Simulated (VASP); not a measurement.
# Be3ZnN2O (Pmm2) in VASP: single point with PBE+D4

Aim: the single point of Be3ZnN2O with PBE+D4.

Program: VASP 6.6.1. These are calculated values, not measurements. Logs are shortened: lines on timing, memory, paths and dates and some standing lists are left out, and cuts for length are marked.

## Step 1: The cell of the first run

Symmetry: Pmm2, No. 25, orthorhombic system. Conventional cell: a = 2.654 Å, b = 7.532 Å, c = 2.654 Å, α = 90.00°, β = 90.00°, γ = 90.00°. Be (site symmetry m) has 1 O at 1.67 Å and 4 N at 1.86 to 1.92 Å within 2.2 Å. Within 2.3 Å of Be (site symmetry mm2) lie 4 O at 1.73 to 2.03 Å and 2 N at 1.92 Å. Zn (site symmetry mm2) has 2 N at 1.86 Å within 2.5 Å. Within 2.5 Å of N (site symmetry m) lie 1 Zn at 1.86 Å and 5 Be at 1.86 to 1.92 Å. Within 2.2 Å of O (site symmetry mm2) lie 6 Be at 1.67 to 2.03 Å.

## Step 2: Single point, PBE+D4 (atoms displaced along a vibrational mode)

Contents of INCAR:

```
SYSTEM = Be3ZnN2O
ALGO = Normal ; EDIFF = 1E-6
ENCUT = 520 ; GGA = PE
ISIF = 2 ; ISMEAR = 1
IVDW = 13 ; LASPH = .TRUE.
LCHARG = .FALSE. ; LREAL = .FALSE.
LWAVE = .FALSE. ; NBANDS = 26
NELM = 60 ; PREC = Accurate
SIGMA = 0.2
```

Contents of KPOINTS:

```
k-points
0
G
  16 16 6
  0 0 0
```

Contents of POSCAR:

```
Be3ZnN2O
1.0
    2.6537820858      0.0000000000      0.0000000000
    0.0000000000      2.6537820858      0.0000000000
    0.0000000000      0.0000000000      7.5315020904
Be Zn N O
3 1 2 1
Direct
    0.0088831740      0.0000000000      0.2785729663
    0.0088831740      0.0000000000      0.7214270337
    0.5527548968      0.5000000000      0.5000000000
    0.5002359922      0.5000000000      0.0000000000
    0.4926508160      0.5000000000      0.7533861889
    0.4926508160      0.5000000000      0.2466138111
   -0.0278204575      0.0000000000      0.5000000000
```

Potentials or basis: VASP PAW PBE potentials, release 64 (Be, Zn, N, O).

Command:

```console
$ cat potpaw_PBE.64/Be/POTCAR potpaw_PBE.64/Zn/POTCAR potpaw_PBE.64/N/POTCAR potpaw_PBE.64/O/POTCAR > POTCAR
$ mpirun -np 1 vasp_std > vasp.out
```

OUTCAR:

```text
SYSTEM = Be3ZnN2O
   EDIFF = 1E-6
   ENCUT = 520
   GGA = PE
   ISIF = 2
   ISMEAR = 1
   IVDW = 13
   LASPH = .TRUE.
   LREAL = .FALSE.
   NELM = 60
   PREC = Accurate

 ion  position               nearest neighbor table
   1  0.009  0.000  0.279-   7 1.67   6 1.86   6 1.86   6 1.92   6 1.92
   2  0.009  0.000  0.721-   7 1.67   5 1.86   5 1.86   5 1.92   5 1.92
   3  0.553  0.500  0.500-   7 1.73   7 1.73   5 1.92   6 1.92   7 2.03   7 2.03
   4  0.500  0.500  0.000-   5 1.86   6 1.86
   5  0.493  0.500  0.753-   4 1.86   2 1.86   2 1.86   3 1.92   2 1.92   2 1.92
   6  0.493  0.500  0.247-   4 1.86   1 1.86   1 1.86   3 1.92   1 1.92   1 1.92
   7  0.972  0.000  0.500-   1 1.67   2 1.67   3 1.73   3 1.73   3 2.03   3 2.03

  LATTYP: Found a simple tetragonal cell.
 ALAT       =     2.6537820858
 C/A-ratio  =     2.8380258239

  Lattice vectors:

 A1 = (   2.6537820858,   0.0000000000,   0.0000000000)
 A2 = (   0.0000000000,   2.6537820858,   0.0000000000)
 A3 = (   0.0000000000,   0.0000000000,   7.5315020904)

Analysis of symmetry for initial positions (statically):
=====================================================================
 Subroutine PRICEL returns:
 Original cell was already a primitive cell.

 Routine SETGRP: Setting up the symmetry group for a
 simple tetragonal supercell.

 Subroutine GETGRP returns: Found  4 space group operations
 (whereof  4 operations were pure point group operations)
 out of a pool of 16 trial point group operations.

The static configuration has the point symmetry C_2v.

Analysis of symmetry for dynamics (positions and initial velocities):
=====================================================================
 Subroutine PRICEL returns:
 Original cell was already a primitive cell.

 Routine SETGRP: Setting up the symmetry group for a
 simple tetragonal supercell.

 Subroutine GETGRP returns: Found  4 space group operations
 (whereof  4 operations were pure point group operations)
 out of a pool of 16 trial point group operations.

The dynamic configuration has the point symmetry C_2v.

 Subroutine INISYM returns: Found  4 space group operations
 (whereof  4 operations are pure point group operations),
 and found     1 'primitive' translations

----------------------------------------------------------------------------------------

                                     Primitive cell

  volume of cell :      53.0411

  direct lattice vectors                    reciprocal lattice vectors
     2.653782086  0.000000000  0.000000000     0.376820691  0.000000000  0.000000000
     0.000000000  2.653782086  0.000000000     0.000000000  0.376820691  0.000000000
     0.000000000  0.000000000  7.531502090     0.000000000  0.000000000  0.132775639

  length of vectors
     2.653782086  2.653782086  7.531502090     0.376820691  0.376820691  0.132775639

  position of ions in fractional coordinates (direct lattice)
     0.008883174  0.000000000  0.278572966
     0.008883174  0.000000000  0.721427034
     0.552754897  0.500000000  0.500000000
     0.500235992  0.500000000  0.000000000
     0.492650816  0.500000000  0.753386189
     0.492650816  0.500000000  0.246613811
     0.972179543  0.000000000  0.500000000

  ion indices of the primitive-cell ions
   primitive index   ion index
                 1           1
                 2           2
                 3           3
                 4           4
                 5           5
                 6           6
                 7           7

----------------------------------------------------------------------------------------

 KPOINTS: k-points

Automatic generation of k-mesh.
 Grid dimensions read from file:
 generate k-points for:   16   16    6

 Generating k-lattice:

  Cartesian coordinates                     Fractional coordinates (reciprocal lattice)
     0.023551293  0.000000000  0.000000000     0.062500000  0.000000000  0.000000000
     0.000000000  0.023551293  0.000000000     0.000000000  0.062500000  0.000000000
     0.000000000  0.000000000  0.022129273     0.000000000  0.000000000  0.166666667

  Length of vectors
     0.023551293  0.023551293  0.022129273

  Shift w.r.t. Gamma in fractional coordinates (k-lattice)
     0.000000000  0.000000000  0.000000000

 Subroutine IBZKPT returns following result:
 ===========================================

 Found    324 irreducible k-points:

 Following reciprocal coordinates:
            Coordinates               Weight
  0.000000  0.000000  0.000000      1.000000
  0.062500  0.000000  0.000000      2.000000
  0.000000  0.062500  0.000000      2.000000
  0.125000  0.000000  0.000000      2.000000
  0.000000  0.125000  0.000000      2.000000
  0.187500  0.000000  0.000000      2.000000
[... 16 lines left out ...]
  0.250000  0.062500  0.000000      4.000000
 -0.062500  0.250000  0.000000      4.000000
 [... further k-points ...]
   k-points           NKPTS =    324   k-points in BZ     NKDIM =    324   number of bands    NBANDS=     26
   number of dos      NEDOS =    301   number of ions     NIONS =      7
   total plane-waves  NPLWV =  22400
   dimension x,y,z NGX =    20 NGY =   20 NGZ =   56
   dimension x,y,z NGXF=    40 NGYF=   40 NGZF=  112
   ions per type =               3   1   2   1
   NGX,Y,Z   is equivalent  to a cutoff of  12.53, 12.53, 12.36 a.u.
   NGXF,Y,Z  is equivalent  to a cutoff of  25.06, 25.06, 24.72 a.u.
 SYSTEM =  Be3ZnN2O
   PREC   = accura    normal or accurate (medium, high low for compatibility)
   ISTART =      0    job   : 0-new  1-cont  2-samecut
   ICHARG =      2    charge: 1-file 2-atom 10-const
   ISPIN  =      1    spin polarized calculation?
   LNONCOLLINEAR =      F non collinear calculations
   LSORBIT =      F    spin-orbit coupling
   LASPH  =      T    aspherical Exc in radial PAW
   ENCUT  =  520.0 eV  38.22 Ry    6.18 a.u.   4.93  4.93 14.00*2*pi/ulx,y,z
   NELM   =     60;   NELMIN=  2; NELMDL= -5     # of ELM steps
   EDIFF  = 0.1E-05   stopping-criterion for ELM
   LREAL  =      F    real-space projection
   EDIFFG = 0.1E-04   stopping-criterion for IOM
   NSW    =      0    number of steps for IOM
   IBRION =     -1    ionic relax: 0-MD 1-quasi-New 2-CG
   NFREE  =      0    steps in history (QN), initial steepest desc. (CG)
   ISIF   =      2    stress and relaxation
   ISYM   =      2    0-nonsym 1-usesym 2-fastsym
   POTIM  = 0.5000    time-step for ionic-motion
   TEBEG  =    0.0;   TEEND  =   0.0 temperature during run
   PSTRESS=    0.0 pullay stress
   NELECT =      34.0000    total number of electrons
   NUPDOWN=      -1.0000    fix difference up-down
   EMIN   =  10.00;   EMAX   =-10.00  energy-range for DOS
   EFERMI =   0.00;   METHOD = LEGACY
   ISMEAR =     1;   SIGMA  =   0.20  broadening in eV -4-tet -1-fermi 0-gaus
   EFERMI_NEDOS =   21; number of points for ismear=-14 and -15
   IALGO  =     38    algorithm
   IMIX   =      4    mixing-type and parameters
     AMIX     =   0.40;   BMIX     =  1.00
     AMIX_MAG =   1.60;   BMIX_MAG =  1.00
  volume/ion in A,a.u.               =       7.58        51.13
  Fermi-wavevector in a.u.,A,eV,Ry     =   1.411553  2.667448 27.109350  1.992481
  Thomas-Fermi vector in A             =   2.533392
   LORBIT       =      0    0 simple, 1 ext, 2 COOP (PROOUT), +10 PAW based schemes
   GGA     = PE    functional components
   LHFCALC =     F    Hartree Fock is set to
   AEXX    =    0.0000 exact exchange contribution
   IVDW    =    13    specifies the selected vdW correction
   LEPSILON=     F    determine dielectric tensor
   LRPA    =     F    only Hartree local field effects (RPA)
 non-spin polarized calculation
 Methfessel and Paxton  Order N= 1 SIGMA  =   0.20
  energy-cutoff  :      520.00
  volume of cell :       53.04
 maximum number of plane-waves:      1450
   NGX =  9   NGY =  9   NGZ = 29

 number of electron      34.0000025 magnetization

 Free energy of the ion-electron system (eV)
  ---------------------------------------------------
  ext. energy  EPLUGINS =         0.00000000
  ---------------------------------------------------
  free energy    TOTEN  =       -39.01497204 eV

  energy without entropy =      -39.01324372  energy(sigma->0) =      -39.01439594

 E-fermi :   6.6856     XC(G=0): -11.8638

 val. band max:        6.6845695393   @ k =  -0.0625   0.4375   0.0000
 cond. band min:       6.6897576523   @ k =   0.4375   0.1250   0.1667
 fundamental gap:      0.0051881130
 Fermi energy:         6.6856089458

 k-point     1 :       0.0000    0.0000    0.0000
  band No.  band energies     occupation
      1     -15.0156      2.00000
      2      -9.5181      2.00000
      3      -9.4561      2.00000
      4      -2.3007      2.00000
      5      -2.1741      2.00000
      6      -1.9840      2.00000
[... 18 lines left out ...]
     25      18.8537      0.00000
     26      19.3752      0.00000

 k-point     2 :       0.0625    0.0000    0.0000
  band No.  band energies     occupation
      1     -14.9846      2.00000
      2      -9.4739      2.00000
      3      -9.4220      2.00000
      4      -2.2701      2.00000
      5      -2.1547      2.00000
      6      -1.9453      2.00000
[... 18 lines left out ...]
     25      18.8541      0.00000
     26      18.8848      0.00000

 k-point     3 :       0.0000    0.0625    0.0000
  band No.  band energies     occupation
      1     -14.9853      2.00000
      2      -9.4740      2.00000
      3      -9.4223      2.00000
      4      -2.2701      2.00000
      5      -2.1547      2.00000
      6      -1.9440      2.00000
[... 18 lines left out ...]
     25      18.6958      0.00000
     26      18.8667      0.00000

 k-point     4 :       0.1250    0.0000    0.0000
  band No.  band energies     occupation
      1     -14.8949      2.00000
      2      -9.3441      2.00000
      3      -9.3239      2.00000
      4      -2.2128      2.00000
      5      -2.0755      2.00000
      6      -1.8378      2.00000
[... 18 lines left out ...]
     25      18.6444      0.00000
     26      18.6928      0.00000

 k-point     5 :       0.0000    0.1250    0.0000
  band No.  band energies     occupation
      1     -14.8973      2.00000
      2      -9.3444      2.00000
      3      -9.3250      2.00000
      4      -2.2129      2.00000
      5      -2.0753      2.00000
      6      -1.8321      2.00000
[... 18 lines left out ...]
     25      18.4509      0.00000
     26      18.6518      0.00000

 k-point     6 :       0.1875    0.0000    0.0000
  band No.  band energies     occupation
      1     -14.7549      2.00000
      2      -9.1745      2.00000
      3      -9.1368      2.00000
      4      -2.1698      2.00000
      5      -1.9462      2.00000
      6      -1.7070      2.00000
[... 427 lines left out ...]
 k-point    21 :       0.1875    0.0625    0.0000
  band No.  band energies     occupation
      1     -14.7243      2.00000
      2      -9.1375      2.00000
      3      -9.0916      2.00000
      4      -2.1355      2.00000
      5      -1.9420      2.00000
      6      -1.6822      2.00000
[... 18 lines left out ...]
     25      17.8399      0.00000
     26      18.1599      0.00000

 k-point    22 :      -0.0625    0.1875    0.0000
  band No.  band energies     occupation
      1     -14.7291      2.00000
      2      -9.1396      2.00000
      3      -9.0921      2.00000
      4      -2.1360      2.00000
      5      -1.9428      2.00000
      6      -1.6692      2.00000
[... 18 lines left out ...]
     25      17.8011      0.00000
     26      18.1495      0.00000

 k-point    23 :       0.2500    0.0625    0.0000
  band No.  band energies     occupation
      1     -14.5494      2.00000
      2      -8.9559      2.00000
      3      -8.8217      2.00000
      4      -2.1158      2.00000
      5      -1.9025      2.00000
      6      -1.7128      2.00000
[... 18 lines left out ...]
     25      17.5691      0.00000
     26      17.7909      0.00000

 k-point    24 :      -0.0625    0.2500    0.0000
  band No.  band energies     occupation
      1     -14.5579      2.00000
      2      -8.9600      2.00000
      3      -8.8227      2.00000
      4      -2.1210      2.00000
      5      -1.9211      2.00000
      6      -1.7008      2.00000
[... 18 lines left out ...]
     25      17.6027      0.00000
     26      17.9814      0.00000

 [... further k-points ...]

------------------------ aborting loop because EDIFF is reached ----------------------------------------

  DFT-D4 for vdW energy calculation

  Edisp (eV):   -1.47450

  FORCE on cell =-STRESS in cart. coord.  units (eV):
  Direction    XX          YY          ZZ          XY          YZ          ZX
  --------------------------------------------------------------------------------------
  -------------------------------------------------------------------------------------
  Total       0.88082     0.48839     0.47842     0.00000     0.00000     0.00000
  in kB      26.60624    14.75235    14.45134     0.00000     0.00000     0.00000
  external pressure =       18.60 kB  Pullay stress =        0.00 kB

 VOLUME and BASIS-vectors are now :
 -----------------------------------------------------------------------------
  energy-cutoff  :      520.00
  volume of cell :       53.04
      direct lattice vectors                 reciprocal lattice vectors
     2.653782086  0.000000000  0.000000000     0.376820691  0.000000000  0.000000000
     0.000000000  2.653782086  0.000000000     0.000000000  0.376820691  0.000000000
     0.000000000  0.000000000  7.531502090     0.000000000  0.000000000  0.132775639

 POSITION                                       TOTAL-FORCE (eV/Angst)
 -----------------------------------------------------------------------------------
      0.02357      0.00000      2.09807         0.048830      0.000000     -0.021191
      0.02357      0.00000      5.43343         0.048830      0.000000      0.021191
      1.46689      1.32689      3.76575         0.109922      0.000000      0.000000
      1.32752      1.32689      0.00000         0.012466      0.000000      0.000000
      1.30739      1.32689      5.67413        -0.057796      0.000000     -0.119616
      1.30739      1.32689      1.85737        -0.057796      0.000000      0.119616
      2.57995      0.00000      3.76575        -0.104457      0.000000      0.000000
 -----------------------------------------------------------------------------------
    total drift:                               -0.000339     -0.000000      0.000002

  FREE ENERGIE OF THE ION-ELECTRON SYSTEM (eV)
  ---------------------------------------------------
  free  energy   TOTEN  =       -40.4894754729 eV

  energy  without entropy=      -40.4877471555  energy(sigma->0) =      -40.48889937
```

Wall time 6.9 min (1 thread of AMD EPYC 7R43 (Zen 3), shared host); peak memory 0.47 GiB.

Results:

```
Free energy                : -40.4895 eV
Pressure                   : 1.9 GPa
Largest force              : 0.133 eV/Å
Band gap on the k mesh     : zero (bands 17 and 18 overlap by 0.55 eV)
Dispersion energy per atom : -0.211 eV
```

Forces on the atoms (eV/Å):
```
Be   0.049  0.000 -0.021
Be   0.049  0.000  0.021
Be   0.110  0.000  0.000
Zn   0.012  0.000  0.000
N   -0.058  0.000 -0.120
N   -0.058  0.000  0.120
O   -0.104  0.000  0.000
```

Stress tensor (GPa, compression positive):
```
2.66 0.00 0.00
0.00 1.48 0.00
0.00 0.00 1.45
```

Caveat: the cell differs from its parent crystal (atoms displaced along a vibrational mode).
